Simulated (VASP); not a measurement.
These are PBE GGA, VASP's PBE PAW potentials (set 64) (plane waves; VASP) values and carry that method's errors.

VASP ran on this input.

### INCAR
```
ALGO  =  Normal
DIPOL  =  0.5 0.5 0.5
EDIFF  =  1E-6
ENCUT  =  400
GGA  =  PE
IDIPOL  =  3
ISMEAR  =  1
LASPH  =  .TRUE.
LCHARG  =  .FALSE.
LDIPOL  =  .TRUE.
LMAXMIX  =  4
LORBIT  =  11
LREAL  =  .FALSE.
LVHAR  =  .TRUE.
LWAVE  =  .FALSE.
NELM  =  100
NELMIN  =  4
PREC  =  Normal
SIGMA  =  0.1
SYSTEM  =  Rh16N
```

### POSCAR
```
Rh16N
1
    5.4076469861     0.0000000000     0.0000000000
    0.0000000000     5.4076469861     0.0000000000
    0.0000000000     0.0000000000    19.8232987992
Rh N
16 1
Direct
  0.2498248934   0.2498248934   0.3592099760
  0.7501751066   0.2498248934   0.3592099760
  0.2498248934   0.7501751066   0.3592099760
  0.7501751066   0.7501751066   0.3592099760
  1.0000000000   0.0000000000   0.4517538250
  0.5000000000   0.0000000000   0.4528851737
  1.0000000000   0.5000000000   0.4528851737
  0.5000000000   0.5000000000   0.4512169030
  0.2486628624   0.2486628624   0.5489908364
  0.7513371376   0.2486628624   0.5489908364
  0.2486628624   0.7513371376   0.5489908364
  0.7513371376   0.7513371376   0.5489908364
  1.0000000000   0.0000000000   0.6522390923
  0.5000000000   0.0000000000   0.6413855351
  1.0000000000   0.5000000000   0.6413855351
  0.5000000000   0.5000000000   0.6405499029
  1.0000000000   0.0000000000   0.7356876096
```

**KPOINTS**
```
Automatic mesh
0
Gamma
5 5 1
0 0 0
```

POTCAR, in this order: Rh N (PBE.64 set). Program: vasp_std. Read from the step before: WAVECAR.

The resulting files:

### OSZICAR
```
       N       E                     dE             d eps       ncg     rms          rms(c)
DAV:   1    -0.114628810055E+03   -0.11463E+03   -0.68965E-03  1702   0.491E-01    0.662E-01
DAV:   2    -0.115551093339E+03   -0.92228E+00   -0.14174E+00  1693   0.734E+00    0.949E+00
DAV:   3    -0.114627969113E+03    0.92312E+00   -0.10116E+00  1782   0.666E+00    0.935E-01
DAV:   4    -0.114624385954E+03    0.35832E-02   -0.63375E-02  1477   0.980E-01    0.236E-01
DAV:   5    -0.114624561353E+03   -0.17540E-03   -0.52100E-03  1389   0.405E-01    0.194E-01
DAV:   6    -0.114624285811E+03    0.27554E-03   -0.17320E-03  1336   0.245E-01    0.102E-01
DAV:   7    -0.114624173178E+03    0.11263E-03   -0.32682E-04  1455   0.108E-01    0.251E-02
DAV:   8    -0.114624175498E+03   -0.23204E-05   -0.64479E-05  1446   0.396E-02    0.214E-02
DAV:   9    -0.114624171541E+03    0.39572E-05   -0.14574E-05  1399   0.231E-02    0.113E-02
DAV:  10    -0.114624171301E+03    0.23987E-06   -0.49566E-06  1260   0.114E-02
   1 F= -.11462417E+03 E0= -.11462743E+03  d E =0.977088E-02
```

OUTCAR:
```
------------------------ aborting loop because EDIFF is reached ----------------------------------------
  FORCE on cell =-STRESS in cart. coord.  units (eV):
  Direction    XX          YY          ZZ          XY          YZ          ZX
  --------------------------------------------------------------------------------------
  Total       -8.3584637     -8.3584637     -0.2962418      0.0000000      0.0000000      0.0000000
  in kB      -23.1017271    -23.1017271     -0.8187744      0.0000000      0.0000000      0.0000000
  external PRESSURE =     -15.6740762 kB  Pullay stress =       0.0000000 kB
  volume of cell :      579.69
      direct lattice vectors                 reciprocal lattice vectors
     5.407646986  0.000000000  0.000000000     0.184923314  0.000000000  0.000000000
     0.000000000  5.407646986  0.000000000     0.000000000  0.184923314  0.000000000
     0.000000000  0.000000000 19.823298799     0.000000000  0.000000000  0.050445691
 POSITION                                       TOTAL-FORCE (eV/Angst)
 -----------------------------------------------------------------------------------
      1.35096      1.35096      7.12073        -0.005461     -0.005461      0.032985
      4.05668      1.35096      7.12073         0.005461     -0.005461      0.032985
      1.35096      4.05668      7.12073        -0.005461      0.005461      0.032985
      4.05668      4.05668      7.12073         0.005461      0.005461      0.032985
      0.00000      0.00000      8.95525         0.000000      0.000000     -0.049616
      2.70382      0.00000      8.97768         0.000000      0.000000     -0.071442
      0.00000      2.70382      8.97768         0.000000      0.000000     -0.071442
      2.70382      2.70382      8.94461         0.000000      0.000000     -0.131496
      1.34468      1.34468     10.88281        -0.011980     -0.011980      0.024791
      4.06297      1.34468     10.88281         0.011980     -0.011980      0.024791
      1.34468      4.06297     10.88281        -0.011980      0.011980      0.024791
      4.06297      4.06297     10.88281         0.011980      0.011980      0.024791
      0.00000      0.00000     12.92953         0.000000      0.000000     -0.042292
      2.70382      0.00000     12.71438         0.000000      0.000000      0.041311
      0.00000      2.70382     12.71438         0.000000      0.000000      0.041311
      2.70382      2.70382     12.69781         0.000000      0.000000      0.014277
      0.00000      0.00000     14.58376         0.000000      0.000000      0.038287
 -----------------------------------------------------------------------------------
    total drift:                                0.000000      0.000000     -0.004481
  FREE ENERGIE OF THE ION-ELECTRON SYSTEM (eV)
  ---------------------------------------------------
  free  energy   TOTEN  =      -114.6241713009 eV

  energy  without entropy=     -114.6339421795  energy(sigma->0) =     -114.62742826

 total charge

# of ion       s       p       d       tot
------------------------------------------
    1        0.461   0.380   7.387   8.228
    2        0.461   0.380   7.387   8.228
    3        0.461   0.380   7.387   8.228
    4        0.461   0.380   7.387   8.228
    5        0.507   0.583   7.338   8.428
    6        0.503   0.578   7.341   8.423
    7        0.503   0.578   7.341   8.423
    8        0.499   0.574   7.343   8.416
    9        0.502   0.573   7.343   8.418
   10        0.502   0.573   7.343   8.418
   11        0.502   0.573   7.343   8.418
   12        0.502   0.573   7.343   8.418
   13        0.623   0.722   7.448   8.793
   14        0.449   0.379   7.421   8.249
   15        0.449   0.379   7.421   8.249
   16        0.463   0.385   7.395   8.243
   17        1.375   2.100   0.000   3.476
--------------------------------------------------
tot          9.223  10.091 117.968 137.282
```
(Selected blocks of OUTCAR.)

OUTCAR:
```
 val. band max:        1.2626436758   @ k =   0.2000   0.0000   0.0000

 cond. band min:       1.2993228003   @ k =   0.2000   0.0000   0.0000


 Fermi energy:         1.2963585036

 k-point     1 :       0.0000    0.0000    0.0000
  band No.  band energies     occupation
      1     -13.1166      2.00000
      2      -5.8442      2.00000
      3      -4.6381      2.00000
      4      -4.4954      2.00000
      5      -4.4538      2.00000
      6      -4.4538      2.00000
      7      -4.4321      2.00000
      8      -4.2783      2.00000
      9      -4.2609      2.00000
     10      -4.2343      2.00000
     11      -4.2020      2.00000
     12      -4.1395      2.00000
     13      -4.1395      2.00000
     14      -3.8582      2.00000
     15      -3.6263      2.00000
     16      -3.6263      2.00000
     17      -3.4532      2.00000
     18      -3.3908      2.00000
     19      -3.3172      2.00000
     20      -3.1032      2.00000
     21      -3.1029      2.00000
     22      -3.0648      2.00000
     23      -2.9220      2.00000
     24      -2.9220      2.00000
     25      -2.3971      2.00000
     26      -2.3688      2.00000
     27      -2.3688      2.00000
     28      -1.8836      2.00000
     29      -1.8765      2.00000
     30      -1.8257      2.00000
     31      -1.7999      2.00000
     32      -1.7999      2.00000
     33      -1.6116      2.00000
     34      -1.4839      2.00000
     35      -1.4816      2.00000
     36      -1.4743      2.00000
     37      -1.4743      2.00000
     38      -1.4407      2.00000
     39      -1.4407      2.00000
     40      -1.3716      2.00000
     41      -1.2765      2.00000
     42      -1.2765      2.00000
     43      -0.7869      2.00000
     44      -0.7360      2.00000
     45      -0.7360      2.00000
     46      -0.7278      2.00000
     47      -0.5292      2.00000
     48      -0.5292      2.00000
     49      -0.4981      2.00000
     50      -0.4960      2.00000
     51      -0.3747      2.00000
...
```

This is a static run at a geometry that is not fully relaxed: forces of up to 0.13 eV/Å remain.  At this cut-off the stress carries a Pulay error, which pulls relaxed volumes low.

The cell is a thin slab with vacuum, built from Rh (fcc): (100) face, N adsorbed on top of a Rh atom. Symmetry holds N at this site, which is not the favoured one (the fourfold hollow). The run is not spin-polarised.
